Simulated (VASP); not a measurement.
# SeH2 in VASP: further runs, part 2 of 2

VASP 6.6.1.

### Step 3. Relaxation of the atoms, HSE06

POSCAR reads:

```
H2Se
1.0
   11.0000000000      0.0000000000      0.0000000000
    0.0000000000     11.5000000000      0.0000000000
    0.0000000000      0.0000000000     12.0000000000
Se H
1 2
Direct
    0.5000000000      0.5000000000      0.5556640000
    0.5000000000      0.5923440000      0.4721680000
    0.5000000000      0.4076560000      0.4721680000
```

INCAR.step1 reads:

```
  PREC = Accurate
  ENCUT = 520
  EDIFF = 1E-5
  ISMEAR = 0
  SIGMA = 0.01
  LREAL = False
  LASPH = True
  NELM = 80
  ALGO = Normal
  LWAVE = True
  LCHARG = False
  GGA = PE
  NBANDS = 11
  LUSENCCL = False
```

INCAR.step2 reads:

```
  PREC = Accurate
  ENCUT = 520
  EDIFF = 1E-6
  ISMEAR = 0
  SIGMA = 0.01
  LREAL = False
  LASPH = True
  NELM = 80
  ALGO = Normal
  ISIF = 2
  LWAVE = False
  LCHARG = False
  GGA = PE
  LHFCALC = True
  HFSCREEN = 0.2079
  PRECFOCK = Normal
  IBRION = 2
  NSW = 80
  EDIFFG = -0.01
  ISTART = 1
  LUSENCCL = False
```

KPOINTS reads:

```
regular mesh
0
Gamma
  1 1 1
```

Potentials or basis: VASP PAW PBE potentials, release 64 (Se, H).

Launch:

```console
$ cat potpaw_PBE.64/Se/POTCAR potpaw_PBE.64/H/POTCAR > POTCAR
$ cp INCAR.step1 INCAR
$ mpirun -np 1 vasp_gam > vasp.out
$ cp INCAR.step2 INCAR
$ mpirun -np 1 vasp_gam > vasp.out
```

OUTCAR:

```text
PREC = Accurate
   ENCUT = 520
   EDIFF = 1E-6
   ISMEAR = 0
   LREAL = False
   LASPH = True
   NELM = 80
   ISIF = 2
   GGA = PE
   LHFCALC = True
   HFSCREEN = 0.2079
   PRECFOCK = Normal
   IBRION = 2
   NSW = 80
   EDIFFG = -0.01
   ISTART = 1

 ion  position               nearest neighbor table
   1  0.500  0.500  0.556-   2 1.46   3 1.46
   2  0.500  0.592  0.472-   1 1.46
   3  0.500  0.408  0.472-   1 1.46

  LATTYP: Found a simple orthorhombic cell.
 ALAT       =    11.0000000000
 B/A-ratio  =     1.0454545455
 C/A-ratio  =     1.0909090909

  Lattice vectors:

 A1 = (  11.0000000000,   0.0000000000,   0.0000000000)
 A2 = (   0.0000000000,  11.5000000000,   0.0000000000)
 A3 = (   0.0000000000,   0.0000000000,  12.0000000000)

Analysis of symmetry for initial positions (statically):
=====================================================================
 Subroutine PRICEL returns:
 Original cell was already a primitive cell.

 Routine SETGRP: Setting up the symmetry group for a
 simple orthorhombic supercell.

 Subroutine GETGRP returns: Found  4 space group operations
 (whereof  4 operations were pure point group operations)
 out of a pool of  8 trial point group operations.

The static configuration has the point symmetry C_2v.

Analysis of symmetry for dynamics (positions and initial velocities):
=====================================================================
 Subroutine PRICEL returns:
 Original cell was already a primitive cell.

 Routine SETGRP: Setting up the symmetry group for a
 simple orthorhombic supercell.

 Subroutine GETGRP returns: Found  4 space group operations
 (whereof  4 operations were pure point group operations)
 out of a pool of  8 trial point group operations.

The dynamic configuration has the point symmetry C_2v.

 Subroutine INISYM returns: Found  4 space group operations
 (whereof  4 operations are pure point group operations),
 and found     1 'primitive' translations

----------------------------------------------------------------------------------------

                                     Primitive cell

  volume of cell :    1518.0000

  direct lattice vectors                    reciprocal lattice vectors
    11.000000000  0.000000000  0.000000000     0.090909091  0.000000000  0.000000000
     0.000000000 11.500000000  0.000000000     0.000000000  0.086956522  0.000000000
     0.000000000  0.000000000 12.000000000     0.000000000  0.000000000  0.083333333

  length of vectors
    11.000000000 11.500000000 12.000000000     0.090909091  0.086956522  0.083333333

  position of ions in fractional coordinates (direct lattice)
     0.500000000  0.500000000  0.555664000
     0.500000000  0.592344000  0.472168000
     0.500000000  0.407656000  0.472168000

  ion indices of the primitive-cell ions
   primitive index   ion index
                 1           1
                 2           2
                 3           3

----------------------------------------------------------------------------------------

 KPOINTS: regular mesh

Automatic generation of k-mesh.
 Grid dimensions read from file:
 generate k-points for:    1    1    1

 Generating k-lattice:

  Cartesian coordinates                     Fractional coordinates (reciprocal lattice)
     0.090909091  0.000000000  0.000000000     1.000000000  0.000000000  0.000000000
     0.000000000  0.086956522  0.000000000     0.000000000  1.000000000  0.000000000
     0.000000000  0.000000000  0.083333333     0.000000000  0.000000000  1.000000000

  Length of vectors
     0.090909091  0.086956522  0.083333333

  Shift w.r.t. Gamma in fractional coordinates (k-lattice)
     0.000000000  0.000000000  0.000000000

 Subroutine IBZKPT returns following result:
 ===========================================

 Found      1 irreducible k-points:

 Following reciprocal coordinates:
            Coordinates               Weight
  0.000000  0.000000  0.000000      1.000000
   k-points           NKPTS =      1   k-points in BZ     NKDIM =      1   number of bands    NBANDS=      8
   number of dos      NEDOS =    301   number of ions     NIONS =      3
   total plane-waves  NPLWV = 680400
   dimension x,y,z NGX =    84 NGY =   90 NGZ =   90
   dimension x,y,z NGXF=   168 NGYF=  180 NGZF=  180
   ions per type =               1   2
   NGX,Y,Z   is equivalent  to a cutoff of  12.70, 13.01, 12.47 a.u.
   NGXF,Y,Z  is equivalent  to a cutoff of  25.39, 26.02, 24.94 a.u.
 SYSTEM =  unknown system
   PREC   = accura    normal or accurate (medium, high low for compatibility)
   ISTART =      1    job   : 0-new  1-cont  2-samecut
   ICHARG =      0    charge: 1-file 2-atom 10-const
   ISPIN  =      1    spin polarized calculation?
   LNONCOLLINEAR =      F non collinear calculations
   LSORBIT =      F    spin-orbit coupling
   LASPH  =      T    aspherical Exc in radial PAW
   ENCUT  =  520.0 eV  38.22 Ry    6.18 a.u.  20.45 21.38 22.31*2*pi/ulx,y,z
   NELM   =     80;   NELMIN=  2; NELMDL=  0     # of ELM steps
   EDIFF  = 0.1E-05   stopping-criterion for ELM
   LREAL  =      F    real-space projection
   EDIFFG = -.1E-01   stopping-criterion for IOM
   NSW    =     80    number of steps for IOM
   IBRION =      2    ionic relax: 0-MD 1-quasi-New 2-CG
   NFREE  =      1    steps in history (QN), initial steepest desc. (CG)
   ISIF   =      2    stress and relaxation
   ISYM   =      3    0-nonsym 1-usesym 2-fastsym
   POTIM  = 0.5000    time-step for ionic-motion
   TEBEG  =    0.0;   TEEND  =   0.0 temperature during run
   PSTRESS=    0.0 pullay stress
   NELECT =       8.0000    total number of electrons
   NUPDOWN=      -1.0000    fix difference up-down
   EMIN   =  10.00;   EMAX   =-10.00  energy-range for DOS
   EFERMI =   0.00;   METHOD = LEGACY
   ISMEAR =     0;   SIGMA  =   0.01  broadening in eV -4-tet -1-fermi 0-gaus
   EFERMI_NEDOS =   21; number of points for ismear=-14 and -15
   IALGO  =     38    algorithm
   IMIX   =      1    mixing-type and parameters
     AMIX     =   0.40;   BMIX     =  1.00
     AMIX_MAG =   1.60;   BMIX_MAG =  1.00
  volume/ion in A,a.u.               =     506.00      3414.66
  Fermi-wavevector in a.u.,A,eV,Ry     =   0.284892  0.538369  1.104299  0.081164
  Thomas-Fermi vector in A             =   1.138136
   LORBIT       =      0    0 simple, 1 ext, 2 COOP (PROOUT), +10 PAW based schemes
   GGA     = PE    functional components
   LHFCALC =     T    Hartree Fock is set to
   PRECFOCK=normal    Normal, Fast or Accurate (Low or Medium for compatibility)
   ENCUT4O =  -1.0   cutoff for four orbital integrals eV
   NKREDX  =     1    reduce k-point grid by
   NKREDY  =     1    reduce k-point grid by
   NKREDZ  =     1    reduce k-point grid by
   AEXX    =    0.2500 exact exchange contribution
   HFSCREEN=    0.2079 screening length (either q_TF or 0.3 A-1)
   HFSCREENC=   0.2079 screening length for correlation (either q_TF or 0.3 A-1)
   ENCUTFOCK=  -1.0 apply spherical cutoff to Coloumb kernel
   IVDW    =     0    specifies the selected vdW correction
   LEPSILON=     F    determine dielectric tensor
   LRPA    =     F    only Hartree local field effects (RPA)
 conjugate gradient relaxation of ions
 non-spin polarized calculation
 Gauss-broadening in eV      SIGMA  =   0.01
  energy-cutoff  :      520.00
  volume of cell :     1518.00
 maximum number of plane-waves:     20458
 NGX is ok and might be reduce to    84
  NGX = 64; NGY = 70; NGZ = 70

--------------------------------------- Ionic step        1  -------------------------------------------

 number of electron       7.9999998 magnetization

 Free energy of the ion-electron system (eV)
  ---------------------------------------------------
  ext. energy  EPLUGINS =         0.00000000
  ---------------------------------------------------
  free energy    TOTEN  =       -12.23041757 eV

  energy without entropy =      -12.23041757  energy(sigma->0) =      -12.23041757

------------------------ aborting loop because EDIFF is reached ----------------------------------------

  FORCE on cell =-STRESS in cart. coord.  units (eV):
  Direction    XX          YY          ZZ          XY          YZ          ZX
  --------------------------------------------------------------------------------------
  -------------------------------------------------------------------------------------
  Total       -0.0320766     -0.0944735      0.2712843      0.0000000      0.0000000      0.0000000
  in kB       -0.0338554     -0.0997123      0.2863277      0.0000000      0.0000000      0.0000000
  external PRESSURE =       0.0509200 kB  Pullay stress =       0.0000000 kB
[... 133 lines left out ...]
  energy  without entropy=      -12.2339500389  energy(sigma->0) =      -12.23395004

--------------------------------------- Ionic step        5  -------------------------------------------

 number of electron       7.9999999 magnetization

 Free energy of the ion-electron system (eV)
  ---------------------------------------------------
  ext. energy  EPLUGINS =         0.00000000
  ---------------------------------------------------
  free energy    TOTEN  =       -12.23492673 eV

  energy without entropy =      -12.23492673  energy(sigma->0) =      -12.23492673

 E-fermi :  -6.4968     XC(G=0):  -0.5375

 val. band max:       -6.5676221596   @ k =   0.0000   0.0000   0.0000
 cond. band min:      -0.7057001668   @ k =   0.0000   0.0000   0.0000
 fundamental gap:      5.8619219928
 Fermi energy:        -6.4968166442

 k-point     1 :       0.0000    0.0000    0.0000
  band No.  band energies     occupation
      1     -19.8665      2.00000
      2     -11.1555      2.00000
      3      -9.5789      2.00000
      4      -6.5676      2.00000
      5      -0.7057      0.00000
      6      -0.2466      0.00000
      7       0.4601      0.00000
      8       0.7790      0.00000

------------------------ aborting loop because EDIFF is reached ----------------------------------------
[... 26 lines left out ...]
  FREE ENERGIE OF THE ION-ELECTRON SYSTEM (eV)
  ---------------------------------------------------
  free  energy   TOTEN  =       -12.2349267327 eV

  energy  without entropy=      -12.2349267327  energy(sigma->0) =      -12.23492673

 reached required accuracy - stopping structural energy minimisation
```

Wall time 2 min (1 × NVIDIA H100 80GB with 1 thread of AMD EPYC 7R13 (Zen 3), shared host); peak memory 1.7 GiB.

Results:

- Free energy: -12.2349 eV
- Energy gained by relaxing: 1.5 meV/atom
- Ionic steps: 5
- Largest force after relaxing: 0.004 eV/Å
- Gap between the frontier levels: 5.86 eV

Forces in eV/Å, atoms in the order of the input:
```
Se   0.000  0.000 -0.004
H    0.000  0.000  0.002
H    0.000  0.000  0.002
```

Step by step:
```
step  energy change (eV)  largest force (eV/Å)  pressure (GPa)
   1              0.0000                0.3003            0.01
   2             -0.0014                0.2243           -0.03
   3             -0.0021                0.1404           -0.01
   4             -0.0035                0.0897           -0.01
   5             -0.0045                0.0043            0.00
```

Final structure:
```cif
data_structure
_symmetry_space_group_name_H-M 'P 1'
_symmetry_Int_Tables_number 1
_cell_length_a 11.0000
_cell_length_b 11.5000
_cell_length_c 12.0000
_cell_angle_alpha 90.000
_cell_angle_beta 90.000
_cell_angle_gamma 90.000
_cell_volume 1518.00
loop_
_atom_site_label
_atom_site_type_symbol
_atom_site_fract_x
_atom_site_fract_y
_atom_site_fract_z
_atom_site_occupancy
Se1 Se 0.50000 0.50000 0.55713 1
H1 H 0.50000 0.59066 0.47143 1
H2 H 0.50000 0.40934 0.47143 1
```

Levels at points of the mesh, in eV from the valence-band top:
| k point | band 2 | band 3 | band 4 | band 5 | band 6 | band 7 |
| --- | --- | --- | --- | --- | --- | --- |
| (0.00, 0.00, 0.00) | -4.59 | -3.01 | 0.00 | 5.86 | 6.32 | 7.03 |

Caveat: the PAW data sets were made with another functional, which shifts forces and pressure a little.
